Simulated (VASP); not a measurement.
Li$_{2}$S (antifluorite):

```yaml
crystal:
  lattice:
    - [0.00000, 2.86000, 2.86000]
    - [2.86000, 0.00000, 2.86000]
    - [2.86000, 2.86000, 0.00000]
  atoms:
    - { symbol: Li, position: [0.25000, 0.25000, 0.25000] }
    - { symbol: Li, position: [0.75000, 0.75000, 0.75000] }
    - { symbol: S, position: [0.00000, 0.00000, 0.00000] }
```

The lowest empty band near X, direction along the valley's axis, from PBE with spin-orbit coupling in VASP (PAW); its two spin partners are averaged. The gap over the points computed is 3.37 eV, and the next band on that side lies 3.67 eV away at the edge.

Run with 520 eV cut-off, 8×8×8 Γ-centred mesh, Gaussian smearing of 0.050 eV, potentials Li_sv S.

```csv
distance from the edge in k (1/Å),distance in energy (meV)
0.025,3.8
0.035,7.4
0.050,15.0
0.070,29.3
```

Fit E(1 + αE) = ħ²k²/2m* (ħ²/2m0 = 3.810 eV Å²) and predict the row at 0.095 1/Å.

The rows don't resolve α, so a parabola serves: the electron mass is m* = 0.636 m0, and so 54.0 meV. The run gave 53.8 meV, -0.2 meV from the fit.

Left out are points under 3 meV from the edge, since the levels carry 0.1 meV, and points farther than half the way to the next band.

The compound is Li2S in the antifluorite structure. The cell was not relaxed at this level.
